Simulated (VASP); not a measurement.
Method: PBE GGA, VASP's PBE PAW potentials (set 64) (plane waves; VASP 6.6.1).

VASP ran on this input.

**KPOINTS**
```
Automatic
0
Monkhorst Pack
  2 2 2
0 0 0
```

POSCAR:
```
Cu30Ta
1.0
  7.2630069020   0.0000000000   0.0000000000
  0.0000000000   7.2630069020   0.0000000000
  0.0000000000   0.0000000000   7.2630069020
Cu Ta
30 1
Cart
  3.6019502759   0.0001162081  -0.0002542052
  5.4251538465   1.7941515430  -0.0169881731
  5.4423381208  -0.0152014734   1.7906435106
 -0.0093257009  -0.0201112661   0.0228494197
  1.8429734754   1.7879126200   0.0120202764
  3.6358975702   3.6555294778   0.0100737906
  5.4501458532   5.4594715541  -0.0068490155
  1.8274887447   0.0196101186   1.8136817685
  5.4273182226   3.6327744772   1.8426393771
  3.6405313686   0.0217817577   3.6599235970
  5.4282769395   1.8002452058   3.6540405614
  5.4717750878   0.0155864128   5.4380166317
 -0.0022006911   3.6381781543  -0.0002251532
  1.8144225952   5.4433622048   0.0223555352
 -0.0188692919   1.8270820163   1.8280334702
  1.8414191919   3.6037079236   1.8246343829
  3.6398341199   5.4449455403   1.7887769179
 -0.0278536315  -0.0199442170   3.6492832919
  1.7953862541   1.7939481788   3.6226280566
  5.4463182486   5.4591882968   3.6496827573
  1.8016760181   0.0247160125   5.4184573541
  3.6239644498   1.7976232603   5.4377696895
  5.4438851413   3.6313945059   5.4420839156
 -0.0172496414   5.4301507952   1.7995915351
  0.0138287651   3.6264266092   3.6365657668
  1.8154103642   5.4430353695   3.6456735775
  0.0033918242   1.8038403942   5.4756680595
  1.7991412287   3.6096999043   5.4541913481
  3.6310168295   5.4281316793   5.4236721931
  0.0023895293   5.4345376514   5.4232945167
  3.6580933193   3.6498352804   3.6606789497
```

**INCAR**
```
SYSTEM = Cu30Ta
PREC = Normal; ENCUT = 400; LREAL = Auto
LASPH = T; ISYM = 0
EDIFF = 1E-5; NELM = 100; NELMIN = 4
ALGO = Fast; LMAXMIX = 6
ISMEAR = 1; SIGMA = 0.1
GGA = PE
IBRION = 2; NSW = 60; ISIF = 2
EDIFFG = -0.03
LWAVE = F; LCHARG = F
```

POTCAR, in this order: Cu Ta (PBE.64 set). Program: vasp_std.

Output

### OSZICAR
```
...
RMM:   4    -0.120895676598E+03    0.29579E-03   -0.37681E-03  2018   0.199E-01    0.173E-01
RMM:   5    -0.120895417347E+03    0.25925E-03   -0.43206E-04  1647   0.942E-02    0.143E-01
RMM:   6    -0.120894996241E+03    0.42111E-03   -0.11996E-03  1938   0.127E-01    0.609E-02
RMM:   7    -0.120894977818E+03    0.18423E-04   -0.41050E-04  1610   0.104E-01    0.349E-02
RMM:   8    -0.120894958620E+03    0.19198E-04   -0.10146E-04  1577   0.453E-02    0.137E-02
RMM:   9    -0.120894956862E+03    0.17580E-05   -0.30105E-05  1100   0.185E-02
   5 F= -.12089496E+03 E0= -.12089392E+03  d E =-.267220E-01
       N       E                     dE             d eps       ncg     rms          rms(c)
DAV:   1    -0.120890874780E+03    0.40838E-02   -0.66307E+00  1672   0.619E+00    0.221E-01
RMM:   2    -0.120898556142E+03   -0.76814E-02   -0.81756E-02  1619   0.158E+00    0.192E-01
RMM:   3    -0.120902638292E+03   -0.40822E-02   -0.47090E-02  2264   0.738E-01    0.154E-01
RMM:   4    -0.120902486271E+03    0.15202E-03   -0.20229E-03  2052   0.142E-01    0.126E-01
RMM:   5    -0.120902346813E+03    0.13946E-03   -0.20354E-04  1614   0.646E-02    0.105E-01
RMM:   6    -0.120902114633E+03    0.23218E-03   -0.59775E-04  1871   0.937E-02    0.449E-02
RMM:   7    -0.120902106691E+03    0.79418E-05   -0.24414E-04  1608   0.796E-02    0.254E-02
RMM:   8    -0.120902098667E+03    0.80238E-05   -0.66173E-05  1359   0.350E-02
   6 F= -.12090210E+03 E0= -.12090117E+03  d E =-.338638E-01
       N       E                     dE             d eps       ncg     rms          rms(c)
DAV:   1    -0.120902065623E+03    0.41068E-04   -0.10389E-01  1712   0.775E-01    0.295E-02
RMM:   2    -0.120902185515E+03   -0.11989E-03   -0.12688E-03  1621   0.197E-01    0.256E-02
RMM:   3    -0.120902248000E+03   -0.62485E-04   -0.73542E-04  2204   0.924E-02    0.176E-02
RMM:   4    -0.120902245916E+03    0.20836E-05   -0.29087E-05   990   0.195E-02
   7 F= -.12090225E+03 E0= -.12090133E+03  d E =-.340111E-01
       N       E                     dE             d eps       ncg     rms          rms(c)
DAV:   1    -0.120903447795E+03   -0.11998E-02   -0.36960E+00  1637   0.461E+00    0.163E-01
RMM:   2    -0.120907697633E+03   -0.42498E-02   -0.45191E-02  1612   0.119E+00    0.162E-01
RMM:   3    -0.120909810140E+03   -0.21125E-02   -0.25555E-02  2275   0.552E-01    0.108E-01
RMM:   4    -0.120909722932E+03    0.87208E-04   -0.97865E-04  2124   0.879E-02    0.934E-02
RMM:   5    -0.120909613523E+03    0.10941E-03   -0.12242E-04  1609   0.560E-02    0.746E-02
RMM:   6    -0.120909489282E+03    0.12424E-03   -0.40679E-04  2046   0.709E-02    0.205E-02
RMM:   7    -0.120909487146E+03    0.21358E-05   -0.59827E-05  1207   0.339E-02
   8 F= -.12090949E+03 E0= -.12090855E+03  d E =-.724123E-02
       N       E                     dE             d eps       ncg     rms          rms(c)
DAV:   1    -0.120908248496E+03    0.12408E-02   -0.24463E+00  1637   0.375E+00    0.133E-01
RMM:   2    -0.120911061847E+03   -0.28134E-02   -0.29636E-02  1612   0.967E-01    0.126E-01
RMM:   3    -0.120912472891E+03   -0.14110E-02   -0.16773E-02  2275   0.445E-01    0.843E-02
RMM:   4    -0.120912423541E+03    0.49351E-04   -0.64144E-04  2143   0.714E-02    0.731E-02
RMM:   5    -0.120912366942E+03    0.56599E-04   -0.61398E-05  1390   0.391E-02    0.603E-02
RMM:   6    -0.120912285769E+03    0.81173E-04   -0.27744E-04  2226   0.527E-02    0.184E-02
RMM:   7    -0.120912282672E+03    0.30967E-05   -0.26417E-05   987   0.255E-02
   9 F= -.12091228E+03 E0= -.12091132E+03  d E =-.100368E-01
       N       E                     dE             d eps       ncg     rms          rms(c)
DAV:   1    -0.120893123259E+03    0.19163E-01   -0.97849E+00  1636   0.751E+00    0.277E-01
RMM:   2    -0.120904794687E+03   -0.11671E-01   -0.12412E-01  1612   0.196E+00    0.295E-01
RMM:   3    -0.120910434463E+03   -0.56398E-02   -0.71155E-02  2275   0.932E-01    0.172E-01
RMM:   4    -0.120910240539E+03    0.19392E-03   -0.28194E-03  2207   0.149E-01    0.152E-01
RMM:   5    -0.120909987593E+03    0.25295E-03   -0.23708E-04  1628   0.763E-02    0.124E-01
RMM:   6    -0.120909627993E+03    0.35960E-03   -0.10457E-03  2197   0.105E-01    0.357E-02
RMM:   7    -0.120909622500E+03    0.54929E-05   -0.13303E-04  1615   0.560E-02    0.307E-02
RMM:   8    -0.120909609114E+03    0.13386E-04   -0.42863E-05  1103   0.360E-02    0.120E-02
RMM:   9    -0.120909608027E+03    0.10870E-05   -0.14387E-05   955   0.142E-02
  10 F= -.12090961E+03 E0= -.12090858E+03  d E =-.736211E-02
       N       E                     dE             d eps       ncg     rms          rms(c)
DAV:   1    -0.120904067661E+03    0.55415E-02   -0.52244E+00  1636   0.548E+00    0.189E-01
RMM:   2    -0.120909887064E+03   -0.58194E-02   -0.62404E-02  1612   0.139E+00    0.149E-01
RMM:   3    -0.120913079556E+03   -0.31925E-02   -0.35754E-02  2258   0.647E-01    0.130E-01
RMM:   4    -0.120912969816E+03    0.10974E-03   -0.15070E-03  2137   0.119E-01    0.108E-01
RMM:   5    -0.120912858182E+03    0.11163E-03   -0.11242E-04  1620   0.462E-02    0.915E-02
RMM:   6    -0.120912670222E+03    0.18796E-03   -0.55233E-04  2149   0.759E-02    0.359E-02
RMM:   7    -0.120912659550E+03    0.10672E-04   -0.11141E-04  1581   0.537E-02    0.223E-02
RMM:   8    -0.120912651255E+03    0.82944E-05   -0.27113E-05  1067   0.260E-02
  11 F= -.12091265E+03 E0= -.12091168E+03  d E =-.104053E-01
       N       E                     dE             d eps       ncg     rms          rms(c)
DAV:   1    -0.120911310265E+03    0.13493E-02   -0.34030E+00  1612   0.438E+00    0.142E-01
RMM:   2    -0.120915049770E+03   -0.37395E-02   -0.40570E-02  1608   0.112E+00    0.123E-01
RMM:   3    -0.120917035900E+03   -0.19861E-02   -0.22559E-02  2247   0.515E-01    0.108E-01
RMM:   4    -0.120916932936E+03    0.10296E-03   -0.90134E-04  2153   0.846E-02    0.873E-02
RMM:   5    -0.120916801303E+03    0.13163E-03   -0.13381E-04  1612   0.571E-02    0.649E-02
RMM:   6    -0.120916713685E+03    0.87619E-04   -0.26315E-04  1655   0.754E-02    0.282E-02
RMM:   7    -0.120916711997E+03    0.16879E-05   -0.13583E-04  1658   0.522E-02    0.104E-02
RMM:   8    -0.120916714870E+03   -0.28734E-05   -0.49930E-05  1382   0.229E-02
  12 F= -.12091671E+03 E0= -.12091592E+03  d E =-.406361E-02
       N       E                     dE             d eps       ncg     rms          rms(c)
DAV:   1    -0.120914162663E+03    0.25493E-02   -0.22487E+00  1615   0.356E+00    0.115E-01
RMM:   2    -0.120916643672E+03   -0.24810E-02   -0.26559E-02  1611   0.911E-01    0.949E-02
RMM:   3    -0.120917964234E+03   -0.13206E-02   -0.14739E-02  2246   0.414E-01    0.859E-02
RMM:   4    -0.120917901243E+03    0.62992E-04   -0.58498E-04  2128   0.687E-02    0.688E-02
RMM:   5    -0.120917824152E+03    0.77090E-04   -0.80483E-05  1608   0.445E-02    0.515E-02
RMM:   6    -0.120917767485E+03    0.56667E-04   -0.16314E-04  1649   0.588E-02    0.224E-02
RMM:   7    -0.120917766461E+03    0.10246E-05   -0.83249E-05  1569   0.422E-02
  13 F= -.12091777E+03 E0= -.12091712E+03  d E =-.511521E-02
       N       E                     dE             d eps       ncg     rms          rms(c)
DAV:   1    -0.120915622419E+03    0.21451E-02   -0.29372E+00  1652   0.410E+00    0.145E-01
RMM:   2    -0.120918649934E+03   -0.30275E-02   -0.32308E-02  1608   0.998E-01    0.103E-01
RMM:   3    -0.120920311505E+03   -0.16616E-02   -0.18228E-02  2223   0.458E-01    0.966E-02
RMM:   4    -0.120920245276E+03    0.66229E-04   -0.89478E-04  2066   0.945E-02    0.785E-02
RMM:   5    -0.120920169887E+03    0.75389E-04   -0.95410E-05  1609   0.478E-02    0.634E-02
RMM:   6    -0.120920078297E+03    0.91590E-04   -0.27160E-04  1904   0.610E-02    0.241E-02
RMM:   7    -0.120920075806E+03    0.24905E-05   -0.77915E-05  1423   0.436E-02
  14 F= -.12092008E+03 E0= -.12091964E+03  d E =-.230935E-02
```

File OUTCAR:
```
------------------------ aborting loop because EDIFF is reached ----------------------------------------
  FORCE on cell =-STRESS in cart. coord.  units (eV):
  Direction    XX          YY          ZZ          XY          YZ          ZX
  --------------------------------------------------------------------------------------
  Total        3.5760785      3.1172895      3.1219719      0.0007908     -0.0492564      0.0047084
  in kB       14.9543747     13.0358198     13.0554007      0.0033070     -0.2059795      0.0196897
  external PRESSURE =      13.6818651 kB  Pullay stress =       0.0000000 kB
  volume of cell :      383.13
      direct lattice vectors                 reciprocal lattice vectors
     7.263006902  0.000000000  0.000000000     0.137684022  0.000000000  0.000000000
     0.000000000  7.263006902  0.000000000     0.000000000  0.137684022  0.000000000
     0.000000000  0.000000000  7.263006902     0.000000000  0.000000000  0.137684022
 POSITION                                       TOTAL-FORCE (eV/Angst)
 -----------------------------------------------------------------------------------
      3.63154      0.02599      0.03609        -0.012030     -0.010505     -0.017689
      5.42497      1.81088      0.03428         0.018717     -0.002081     -0.004337
      5.42567      0.02622      1.81944         0.019238     -0.001648     -0.012194
      7.25789      0.00492      0.00883         0.015902     -0.007547     -0.000763
      1.83313      1.81059      0.03126        -0.018785     -0.006027      0.005432
      3.62789      3.58534      0.05137         0.006549      0.008378      0.027095
      5.44236      5.45836      0.01551        -0.002773     -0.007409     -0.013690
      1.83223      0.02377      1.81598        -0.017663      0.004456     -0.003863
      5.48442      3.61314      1.78221         0.019874      0.007808     -0.005824
      3.62770      0.04931      3.59053         0.006439      0.010280      0.008440
      5.48597      1.77608      3.61888         0.013402     -0.004352      0.014034
      5.44075      0.00603      5.46414         0.005867      0.001748     -0.005775
      7.26058      3.63049      7.25051        -0.001870      0.002761      0.011564
      1.81683      5.45806      0.01294        -0.003367      0.000034     -0.004372
      0.00066      1.80816      1.81552        -0.014705     -0.005874     -0.016336
      1.77186      3.61504      1.78248        -0.012255      0.004005     -0.006921
      3.62918      5.44980      1.79192        -0.001331      0.013883      0.000322
      7.26179      7.24589      3.63887        -0.005433     -0.001288     -0.004980
      1.77247      1.77485      3.62073        -0.013563      0.001708      0.008110
      5.45028      5.46256      3.62865        -0.007140      0.001904      0.005470
      1.81830      0.00641      5.46633        -0.008776     -0.004141     -0.008017
      3.63037      1.78195      5.45850        -0.004923      0.014077      0.003394
      5.44896      3.62355      5.46992         0.001707      0.000056     -0.003149
      7.25965      5.46730      1.81673         0.004919     -0.004630     -0.005692
      7.26056      3.62840      3.63358        -0.000142      0.017154      0.021628
      1.80745      5.46274      3.62978         0.010341      0.001210      0.003031
      7.26003      1.81076      5.46962         0.000586     -0.004377      0.017018
      1.80757      3.62448      5.47019         0.010130     -0.003258     -0.008793
      3.63053      5.44021      5.44445        -0.007226     -0.006895     -0.001038
      7.25891      5.44927      5.45438         0.007685     -0.011546     -0.004734
      3.62908      3.55419      3.56199        -0.009375     -0.007883      0.002625
 -----------------------------------------------------------------------------------
    total drift:                                0.018580     -0.018724     -0.064899
  FREE ENERGIE OF THE ION-ELECTRON SYSTEM (eV)
  ---------------------------------------------------
  free  energy   TOTEN  =      -120.9200758063 eV

  energy  without entropy=     -120.9187827702  energy(sigma->0) =     -120.91964479

 reached required accuracy - stopping structural energy minimisation
```
(Selected blocks of OUTCAR.)

CONTCAR:
```
Cu30Ta
   1.00000000000000
     7.2630069019999999    0.0000000000000000    0.0000000000000000
     0.0000000000000000    7.2630069019999999    0.0000000000000000
     0.0000000000000000    0.0000000000000000    7.2630069019999999
  Cu              Ta
    30     1
Direct
     0.5000053533509051    0.0035788298945894    0.0049689368686139
     0.7469317671600190    0.2493296644551791    0.0047193705269694
     0.7470278283203667    0.0036103423094336    0.2505074356832365
     0.9992950798828381    0.0006768064380479    0.0012163952429667
     0.2523931778187042    0.2492890135992110    0.0043045673111978
     0.4995021725285284    0.4936446981195211    0.0070732971952651
     0.7493266505514729    0.7515283029587546    0.0021359596252988
     0.2522684849738656    0.0032721914173263    0.2500316186828925
     0.7551171491575379    0.4974711796655034    0.2453821240544666
     0.4994756608056505    0.0067889010176728    0.4943587083157358
     0.7553299876931208    0.2445376101968103    0.4982625210596828
     0.7491047632384248    0.0008307718788507    0.7523249420882878
     0.9996657015766498    0.4998599036407335    0.9982795539615420
     0.2501487198766680    0.7514874378233585    0.0017813825180987
     0.0000909196218379    0.2489546057220413    0.2499676536518376
     0.2439573169190123    0.4977338187117062    0.2454192638101846
     0.4996795007072429    0.7503508566027510    0.2467189500485178
     0.9998326114198666    0.9976428536026043    0.5010135833539778
     0.2440410919654294    0.2443687475595425    0.4985161344348636
     0.7504170648945686    0.7521071142469419    0.4996068673122464
     0.2503503858528159    0.0008829527816765    0.7526261316428100
     0.4998433234196324    0.2453463153657786    0.7515478582031772
     0.7502351863610396    0.4989049679127245    0.7531209346104732
     0.9995372845203031    0.7527599791898428    0.2501340614697988
     0.9996627806934736    0.4995723248962878    0.5002857122079760
     0.2488569282805114    0.7521324926781802    0.4997633593757221
     0.9995906814306087    0.2493127980597969    0.7530793652084956
     0.2488731548516551    0.4990325626249046    0.7531583543385496
     0.4998655532670159    0.7490299447507778    0.7496131968873299
     0.9994363195931326    0.7502773786863725    0.7509811305014510
     0.4996663992671064    0.4893546331930758    0.4904296298083382
```

The cell is a supercell with a defect, built from Cu (fcc): Ta on a Cu site with a vacancy on a neighbouring site. It is an end point of the hop of Ta into a Cu vacancy, relaxed at fixed cell. The run is not spin-polarised, so no state with unpaired spins was tried.
